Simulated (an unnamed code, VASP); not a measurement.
**One calculation of HfMoC2, two programs**

The input INCAR:

```
PREC = Accurate
ENCUT = 520
EDIFF = 1E-6
ISMEAR = 0
SIGMA = 0.1
LREAL = False
LASPH = True
NELM = 60
ALGO = Normal
ISIF = 2
LWAVE = False
LCHARG = False
GGA = PE
NBANDS = 24
```

File KPOINTS:

```
Automatic mesh
0
Gamma
  6 4 4
```

File POSCAR:

```
HfMoC2
1.0
    3.0463229700      0.0000000000      0.0000000000
    0.6055288700      4.3159304800      0.0000000000
    0.8696084700      1.9111754100      4.8629330400
Hf Mo C
1 1 2
Direct
    0.0000000000      0.0000000000      0.0000000000
    0.5000000000      0.0000000000      0.5000000000
    0.2801686900      0.6060567600      0.6965334500
    0.7198313100      0.3939432400      0.3034665500
```

Input for the unnamed code:

```yaml
crystal:
  lattice:
    - [3.04632297, 0.0, 0.0]
    - [0.60552887, 4.31593048, 0.0]
    - [0.86960847, 1.91117541, 4.86293304]
  atoms:
    - { symbol: Hf, position: [0.0, 0.0, 0.0] }
    - { symbol: Mo, position: [0.5, 0.0, 0.5] }
    - { symbol: C, position: [0.28016869, 0.60605676, 0.69653345] }
    - { symbol: C, position: [0.71983131, 0.39394324, 0.30346655] }
basis:
  ecutwfc: 420
kpoints:
  mp_grid: { grid: [6, 4, 4] }
hamiltonian:
  xc: pbe
scf:
  occupations: { method: gaussian, width: 0.1 }
  lower_state_search: "off"
output:
  forces: true
  stress: true
  eigenvalues: true
```

Alike in both runs: task single point; functional PBE; k mesh 6 × 4 × 4; occupations gaussian, width 0.1 eV; no spin polarisation.

|  | VASP | unnamed code |
| --- | --- | --- |
| version | VASP 6.6.1 | unnamed code |
| potentials or method | VASP PAW PBE potentials, release 64 (Hf_pv, Mo_sv, C) | scalar-relativistic, plane waves, PAW |
| plane-wave cutoff (eV) | 520 | 420 |
| valence electrons in the cell | 32 | 48 |

|  | VASP | unnamed code | unnamed code less VASP |
| --- | --- | --- | --- |
| gap on the k mesh at the Fermi level (eV) | none | none | - |
| pressure (GPa) | -0.2 | 0.2 | +0.34 |
| largest component of the traceless stress (GPa) | 18.73 | 18.73 | -0.001 |
| rms of the force components (eV/Å) | 2.634 | 2.631 | -0.0030 |

Atom by atom the forces differ by 0.005 eV/Å (rms over components). A gap of «none» marks a metal or a gap that the smearing closes. The two sets of potentials don't hold the same shells in valence.

Caveats: the k mesh is coarse (spacing up to 0.39 Å⁻¹), so the values aren't converged; forces of over 1 eV/Å show positions far from the minimum, so gaps and moduli don't describe the material at rest. The runs have no spin-orbit coupling, so splittings on Hf are missing.

Run times:

- unnamed code: 5 s of wall time on 1 thread of an AMD EPYC 7R43 (Zen 3), started by `dft run input.yaml --threads 1 --pin off --max-ram 2560MiB --backend cpu --events-out ev --progress --plain --runs-dir out`.

Each run was timed once on a host shared with other jobs, which can slow it. A time includes anything else that the run computed. The unnamed code was a development build. These times show the scale of the cost.
